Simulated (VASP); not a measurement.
Calculation: PBE GGA, VASP's PBE PAW potentials (set 64) (plane waves; VASP).

The input files of a VASP run:

### INCAR
```
SYSTEM  =  W37
PREC  =  Normal; ENCUT  =  400; LREAL  =  Auto
LASPH  =  .True.; ISYM  =  0
EDIFF  =  1E-5; NELM  =  100; NELMIN  =  4
ALGO  =  Fast; LMAXMIX  =  6
ISMEAR  =  1; SIGMA  =  0.1
GGA  =  PE
IBRION  =  2; NSW  =  60; ISIF  =  2
EDIFFG  =  -0.03
LWAVE  =  .False.; LCHARG  =  .False.
```

**KPOINTS**
```
Automatic mesh
0
Monkhorst-Pack
3 3 1
0 0 0
```

### POSCAR
```
W37
1
    9.5173488694    -0.0000000000    -0.0000000000
    4.7586744347     6.7297816377    -0.0000000000
   -0.0000000000     0.0000000000    20.7849381958
W
37
Direct
 -0.1666670000   0.3333330000   0.3381090000
  0.1666670000   0.3333330000   0.3381090000
  0.5000000000   0.3333330000   0.3381090000
 -0.1666670000   0.6666670000   0.3381090000
  0.1666670000   0.6666670000   0.3381090000
  0.5000000000   0.6666670000   0.3381090000
 -0.1666670000   1.0000000000   0.3381090000
  0.1666670000   1.0000000000   0.3381090000
  0.5000000000   1.0000000000   0.3381090000
  0.0000000000   0.0000000000   0.4460360000
  0.3333330000   0.0000000000   0.4460360000
  0.6666670000   0.0000000000   0.4460360000
  0.0000000000   0.3333330000   0.4460360000
  0.3333330000   0.3333330000   0.4460360000
  0.6666670000   0.3333330000   0.4460360000
  0.0000000000   0.6666670000   0.4460360000
  0.3333330000   0.6666670000   0.4460360000
  0.6666670000   0.6666670000   0.4460360000
 -0.1666670000   0.3333330000   0.5539640000
  0.1666670000   0.3333330000   0.5539640000
  0.5000000000   0.3333330000   0.5539640000
 -0.1666670000   0.6666670000   0.5539640000
  0.1666670000   0.6666670000   0.5539640000
  0.5000000000   0.6666670000   0.5539640000
 -0.1666670000   1.0000000000   0.5539640000
  0.1666670000   1.0000000000   0.5539640000
  0.5000000000   1.0000000000   0.5539640000
  0.0000000000   0.0000000000   0.6618910000
  0.3333330000   0.0000000000   0.6618910000
  0.6666670000   0.0000000000   0.6618910000
  0.0000000000   0.3333330000   0.6618910000
  0.3333330000   0.3333330000   0.6618910000
  0.6666670000   0.3333330000   0.6618910000
  0.0000000000   0.6666670000   0.6618910000
  0.3333330000   0.6666670000   0.6618910000
  0.6666670000   0.6666670000   0.6618910000
  0.4583330000   0.7500000000   0.7589190000
```

POTCAR, in this order: W (PBE.64 set). Program: vasp_std.

Output of the run:

OSZICAR:
```
...
RMM:   4    -0.454425298086E+03   -0.22725E-02   -0.84884E-03  1592   0.141E-01    0.227E-01
RMM:   5    -0.454423561712E+03    0.17364E-02   -0.36123E-03  1712   0.958E-02    0.109E-01
RMM:   6    -0.454423223294E+03    0.33842E-03   -0.12432E-03  1620   0.623E-02    0.417E-02
RMM:   7    -0.454423250237E+03   -0.26943E-04   -0.45955E-04  1860   0.301E-02    0.237E-02
RMM:   8    -0.454423250777E+03   -0.53992E-06   -0.81454E-05  1233   0.160E-02
  16 F= -.45442325E+03 E0= -.45441834E+03  d E =-.915899E-02
       N       E                     dE             d eps       ncg     rms          rms(c)
DAV:   1    -0.454423363852E+03   -0.11361E-03   -0.25081E-01  1380   0.104E+00    0.948E-02
RMM:   2    -0.454423520653E+03   -0.15680E-03   -0.27479E-03  1418   0.123E-01    0.891E-02
RMM:   3    -0.454423678253E+03   -0.15760E-03   -0.18609E-03  1881   0.521E-02    0.609E-02
RMM:   4    -0.454423691506E+03   -0.13253E-04   -0.40224E-04  1527   0.330E-02    0.300E-02
RMM:   5    -0.454423696049E+03   -0.45425E-05   -0.14200E-04  1274   0.202E-02    0.162E-02
RMM:   6    -0.454423710761E+03   -0.14712E-04   -0.60201E-05  1070   0.118E-02    0.205E-02
RMM:   7    -0.454423691860E+03    0.18901E-04   -0.15072E-05   776   0.861E-03    0.815E-03
RMM:   8    -0.454423693301E+03   -0.14411E-05   -0.66247E-06   759   0.586E-03
  17 F= -.45442369E+03 E0= -.45441872E+03  d E =-.960151E-02
       N       E                     dE             d eps       ncg     rms          rms(c)
DAV:   1    -0.454426682453E+03   -0.29906E-02   -0.16922E+00  1330   0.280E+00    0.239E-01
RMM:   2    -0.454427583594E+03   -0.90114E-03   -0.15075E-02  1392   0.312E-01    0.193E-01
RMM:   3    -0.454429147932E+03   -0.15643E-02   -0.10991E-02  1864   0.136E-01    0.177E-01
RMM:   4    -0.454428531603E+03    0.61633E-03   -0.26850E-03  1645   0.770E-02    0.108E-01
RMM:   5    -0.454428353780E+03    0.17782E-03   -0.11270E-03  1620   0.564E-02    0.432E-02
RMM:   6    -0.454428327604E+03    0.26176E-04   -0.33892E-04  1628   0.310E-02    0.194E-02
RMM:   7    -0.454428338960E+03   -0.11355E-04   -0.12721E-04  1282   0.150E-02    0.122E-02
RMM:   8    -0.454428339419E+03   -0.45911E-06   -0.18495E-05   781   0.899E-03
  18 F= -.45442834E+03 E0= -.45442350E+03  d E =-.464612E-02
       N       E                     dE             d eps       ncg     rms          rms(c)
DAV:   1    -0.454428532108E+03   -0.19315E-03   -0.97554E-01  1330   0.212E+00    0.182E-01
RMM:   2    -0.454429067685E+03   -0.53558E-03   -0.87403E-03  1394   0.237E-01    0.147E-01
RMM:   3    -0.454430067496E+03   -0.99981E-03   -0.65733E-03  1876   0.105E-01    0.143E-01
RMM:   4    -0.454429574615E+03    0.49288E-03   -0.15366E-03  1625   0.592E-02    0.783E-02
RMM:   5    -0.454429514025E+03    0.60590E-04   -0.69345E-04  1666   0.428E-02    0.318E-02
RMM:   6    -0.454429500962E+03    0.13063E-04   -0.20778E-04  1482   0.235E-02    0.147E-02
RMM:   7    -0.454429506460E+03   -0.54975E-05   -0.62778E-05  1014   0.117E-02
  19 F= -.45442951E+03 E0= -.45442477E+03  d E =-.581316E-02
       N       E                     dE             d eps       ncg     rms          rms(c)
DAV:   1    -0.454430750125E+03   -0.12492E-02   -0.14140E+00  1330   0.262E+00    0.203E-01
RMM:   2    -0.454431641620E+03   -0.89150E-03   -0.11928E-02  1377   0.299E-01    0.220E-01
RMM:   3    -0.454432125235E+03   -0.48362E-03   -0.73628E-03  1827   0.126E-01    0.187E-01
RMM:   4    -0.454431662815E+03    0.46242E-03   -0.17377E-03  1692   0.645E-02    0.122E-01
RMM:   5    -0.454431595839E+03    0.66976E-04   -0.14932E-03  1585   0.649E-02    0.499E-02
RMM:   6    -0.454431536805E+03    0.59034E-04   -0.34637E-04  1574   0.362E-02    0.237E-02
RMM:   7    -0.454431548998E+03   -0.12193E-04   -0.15325E-04  1358   0.163E-02    0.164E-02
RMM:   8    -0.454431549471E+03   -0.47247E-06   -0.22647E-05   810   0.959E-03
  20 F= -.45443155E+03 E0= -.45442711E+03  d E =-.204301E-02
       N       E                     dE             d eps       ncg     rms          rms(c)
DAV:   1    -0.454431554828E+03   -0.58296E-05   -0.92504E-04  1556   0.662E-02    0.740E-03
RMM:   2    -0.454431556876E+03   -0.20479E-05   -0.26695E-05   822   0.114E-02    0.130E-02
RMM:   3    -0.454431556893E+03   -0.17695E-07   -0.77105E-06   759   0.663E-03    0.625E-03
RMM:   4    -0.454431557929E+03   -0.10362E-05   -0.44123E-06   716   0.443E-03
  21 F= -.45443156E+03 E0= -.45442712E+03  d E =-.205147E-02
       N       E                     dE             d eps       ncg     rms          rms(c)
DAV:   1    -0.454432389812E+03   -0.83292E-03   -0.47793E-01  1350   0.154E+00    0.130E-01
RMM:   2    -0.454432591035E+03   -0.20122E-03   -0.35030E-03  1363   0.171E-01    0.130E-01
RMM:   3    -0.454432791894E+03   -0.20086E-03   -0.20556E-03  1815   0.696E-02    0.116E-01
RMM:   4    -0.454432624031E+03    0.16786E-03   -0.50878E-04  1596   0.366E-02    0.790E-02
RMM:   5    -0.454432593673E+03    0.30358E-04   -0.52063E-04  1551   0.388E-02    0.343E-02
RMM:   6    -0.454432565120E+03    0.28553E-04   -0.13000E-04  1288   0.224E-02    0.179E-02
RMM:   7    -0.454432568579E+03   -0.34595E-05   -0.38780E-05   886   0.105E-02
  22 F= -.45443257E+03 E0= -.45442816E+03  d E =-.101065E-02
       N       E                     dE             d eps       ncg     rms          rms(c)
DAV:   1    -0.454432592823E+03   -0.27703E-04   -0.87844E-03  1460   0.208E-01    0.190E-02
RMM:   2    -0.454432599916E+03   -0.70930E-05   -0.10464E-04  1362   0.249E-02    0.187E-02
RMM:   3    -0.454432602631E+03   -0.27142E-05   -0.29684E-05   853   0.104E-02    0.133E-02
RMM:   4    -0.454432605962E+03   -0.33315E-05   -0.16038E-05   776   0.762E-03
  23 F= -.45443261E+03 E0= -.45442821E+03  d E =-.104803E-02
       N       E                     dE             d eps       ncg     rms          rms(c)
DAV:   1    -0.454433179084E+03   -0.57645E-03   -0.30310E-01  1350   0.124E+00    0.910E-02
RMM:   2    -0.454433237881E+03   -0.58797E-04   -0.19535E-03  1348   0.131E-01    0.859E-02
RMM:   3    -0.454433300018E+03   -0.62137E-04   -0.95865E-04  1809   0.505E-02    0.626E-02
RMM:   4    -0.454433455617E+03   -0.15560E-03   -0.45271E-04  1672   0.303E-02    0.711E-02
RMM:   5    -0.454433267268E+03    0.18835E-03   -0.23963E-04  1424   0.297E-02    0.224E-02
RMM:   6    -0.454433258531E+03    0.87368E-05   -0.62824E-05  1093   0.172E-02
  24 F= -.45443326E+03 E0= -.45442886E+03  d E =-.652569E-03
       N       E                     dE             d eps       ncg     rms          rms(c)
DAV:   1    -0.454433305033E+03   -0.37766E-04   -0.39917E-02  1380   0.450E-01    0.332E-02
RMM:   2    -0.454433321794E+03   -0.16760E-04   -0.31514E-04  1369   0.494E-02    0.320E-02
RMM:   3    -0.454433335612E+03   -0.13819E-04   -0.16549E-04  1500   0.200E-02    0.236E-02
RMM:   4    -0.454433350560E+03   -0.14948E-04   -0.46993E-05  1004   0.114E-02    0.240E-02
RMM:   5    -0.454433335228E+03    0.15332E-04   -0.48749E-05   956   0.122E-02    0.110E-02
RMM:   6    -0.454433332274E+03    0.29535E-05   -0.86579E-06   762   0.745E-03
  25 F= -.45443333E+03 E0= -.45442893E+03  d E =-.726312E-03
       N       E                     dE             d eps       ncg     rms          rms(c)
DAV:   1    -0.454433802805E+03   -0.46758E-03   -0.34204E-01  1350   0.132E+00    0.842E-02
RMM:   2    -0.454433885363E+03   -0.82557E-04   -0.19402E-03  1343   0.135E-01    0.807E-02
RMM:   3    -0.454433979552E+03   -0.94189E-04   -0.93541E-04  1796   0.521E-02    0.744E-02
RMM:   4    -0.454433883273E+03    0.96279E-04   -0.24754E-04  1556   0.267E-02    0.467E-02
RMM:   5    -0.454433849192E+03    0.34080E-04   -0.19074E-04  1390   0.298E-02    0.179E-02
RMM:   6    -0.454433846637E+03    0.25555E-05   -0.43627E-05   938   0.153E-02
  26 F= -.45443385E+03 E0= -.45442935E+03  d E =-.514363E-03
```

### OUTCAR
```
------------------------ aborting loop because EDIFF is reached ----------------------------------------
  FORCE on cell =-STRESS in cart. coord.  units (eV):
  Direction    XX          YY          ZZ          XY          YZ          ZX
  --------------------------------------------------------------------------------------
  Total      -40.6074877    -27.6209746     -0.1771460     -0.0295946     -0.2571114      0.0418650
  in kB      -48.8709751    -33.2417502     -0.2131946     -0.0356170     -0.3094327      0.0503843
  external PRESSURE =     -27.4419733 kB  Pullay stress =       0.0000000 kB
  volume of cell :     1331.27
      direct lattice vectors                 reciprocal lattice vectors
     9.517348869  0.000000000  0.000000000     0.105071277 -0.074296616  0.000000000
     4.758674435  6.729781638  0.000000000     0.000000000  0.148593231  0.000000000
     0.000000000  0.000000000 20.784938196     0.000000000  0.000000000  0.048111762
 POSITION                                       TOTAL-FORCE (eV/Angst)
 -----------------------------------------------------------------------------------
      9.51179      2.25452      7.10339        -0.004195      0.001045     -0.001012
      3.17314      2.26552      7.10591        -0.001956      0.016788      0.001638
      6.35189      2.25538      7.10294         0.002531     -0.006402     -0.003704
     11.09220      4.49937      7.10064         0.005030      0.001821     -0.006475
      4.76990      4.49947      7.10037        -0.004662      0.002553     -0.006294
      7.93082      4.49875      7.09292         0.001673      0.004713     -0.004325
      7.93124      0.00355      7.10816        -0.000364     -0.000856     -0.009035
      1.59376      0.01491      7.10510        -0.007987      0.003638     -0.011502
      4.75149      0.01482      7.10455         0.007492      0.008605     -0.006730
      9.51550      0.01862      9.26488        -0.002899      0.006005     -0.002751
      3.17250      0.01250      9.26616        -0.000451      0.006091      0.006741
      6.34644      0.01877      9.26443         0.004035      0.004459     -0.000130
     11.10642      2.25267      9.26501        -0.001844      0.007091      0.002514
      4.75756      2.25316      9.26447        -0.000657      0.002623      0.006091
      7.93166      2.25869      9.26655         0.003160      0.006395     -0.000027
     12.68978      4.50052      9.26953        -0.004628      0.001476      0.006073
      6.34148      4.50019      9.25482        -0.014520      0.011057      0.009951
      9.52043      4.50009      9.25468         0.017000      0.006498      0.012797
      9.52452      2.26322     11.52289         0.005269     -0.000672      0.001238
      3.17252      2.23268     11.53241         0.002295     -0.014468     -0.006478
      6.33786      2.26333     11.52270        -0.005748     -0.002865      0.001786
     11.13198      4.50233     11.49728         0.005163     -0.001832     -0.004807
      4.72950      4.50257     11.49692        -0.006060     -0.004642      0.002203
      7.93080      4.50271     11.50053         0.001049     -0.007683     -0.012021
      7.93092      0.04237     11.53096        -0.000012      0.006568      0.005006
      1.57878      0.01212     11.52270        -0.002236     -0.002336      0.006316
      4.76594      0.01216     11.52273         0.005615     -0.002324      0.001452
      9.51361      0.06410     13.69512         0.000940     -0.008389      0.000844
      7.93077      6.69263     13.81400         0.003074     -0.000702      0.006819
      6.34879      0.06418     13.69482        -0.004180     -0.008176      0.007714
      1.59086      2.21413     13.69608        -0.005561     -0.002564      0.001272
      4.75419      2.21406     13.69633         0.004755     -0.004671      0.000951
      7.93098      2.31394     13.81315        -0.000468     -0.000695      0.008396
     12.68993      4.50443     13.62955        -0.002521     -0.009300      0.004354
      6.31788      4.50369     13.69777        -0.000838     -0.008543      0.001148
      9.54298      4.50330     13.69792        -0.000180     -0.007894      0.006550
      7.93005      4.50505     15.52460         0.002886     -0.002409     -0.026561
 -----------------------------------------------------------------------------------
    total drift:                                0.008703      0.035618      0.011220
  FREE ENERGIE OF THE ION-ELECTRON SYSTEM (eV)
  ---------------------------------------------------
  free  energy   TOTEN  =      -454.4338466370 eV

  energy  without entropy=     -454.4203590375  energy(sigma->0) =     -454.42935077

 reached required accuracy - stopping structural energy minimisation
```
(Selected blocks of OUTCAR.)

### CONTCAR
```
W37
   1.00000000000000
     9.5173488693999992    0.0000000000000000    0.0000000000000000
     4.7586744346999996    6.7297816377000004    0.0000000000000000
     0.0000000000000000    0.0000000000000000   20.7849381957999988
  W
    37
Direct
     0.8319126438669094    0.3350069991118722    0.3417567361181130
     0.1650854424217445    0.3366407655780016    0.3418776888777378
     0.4998344297492233    0.3351334692486082    0.3417351181706985
     0.8311844218438641    0.6685754224662359    0.3416241335595213
     0.1668841967662116    0.6685903711848964    0.3416110797983774
     0.4990599908086686    0.6684831818444049    0.3412526608703385
     0.8330813556137293    0.0005280844539063    0.3419863005364526
     0.1663501114350972    0.0022161758242304    0.3418390695639971
     0.4981446014299474    0.0022017578405306    0.3418123748041400
     0.9984227910203251    0.0027663392179731    0.4457495715846787
     0.3324106577596059    0.0018566968469257    0.4458114956422860
     0.6654339541189269    0.0027891139794302    0.4457280977294565
     0.9996004142174356    0.3347308154617427    0.4457557892585661
     0.3324812822551095    0.3348038883944081    0.4457297653018548
     0.6655766526723411    0.3356253390806682    0.4458298792616190
     0.9989573778230640    0.6687472550446146    0.4459736378585252
     0.3319584183981922    0.6686981687053224    0.4452657824572702
     0.6659822931992517    0.6686829351712367    0.4452589631006629
     0.8326041909560005    0.3362986746791799    0.5543866945755921
     0.1674609440420571    0.3317605720893365    0.5548445009943616
     0.4977693707238061    0.3363153497629582    0.5543772125153531
     0.8351430640902712    0.6690162747335237    0.5531544389751616
     0.1624090169843868    0.6690521023643903    0.5531372375805863
     0.4987627349975576    0.6690724218157473    0.5533105858482763
     0.8301630942559894    0.0062966113921812    0.5547748692596868
     0.1649835586166106    0.0018007566555850    0.5543776074529384
     0.4998596921822477    0.0018065091598396    0.5543790679758113
     0.9948447321200535    0.0095248983379229    0.6588962574712911
     0.3360560530830160    0.9944799198336450    0.6646158109879836
     0.6623072248075582    0.0095368952655780    0.6588821520773038
     0.0026508153584003    0.3290054373795339    0.6589423873999934
     0.3350317276296947    0.3289944184371278    0.6589546931913099
     0.6613999372450255    0.3438363486388705    0.6645751136135436
     0.9986828820798868    0.6693282413902352    0.6557415824287840
     0.3292187606205352    0.6692181385778799    0.6590236550130715
     0.6681132484795250    0.6691601939671374    0.6590308992636429
     0.4985109163277323    0.6694194560643207    0.7469160888810108
```

The cell holds a wide vacuum, so values per volume refer to the whole cell.

The cell is a thin slab with vacuum, built from W (bcc): W adatom on the close-packed (110) face, relaxed into a hollow site among four surface atoms. This is an end point of a hop between hollow sites, not the saddle.
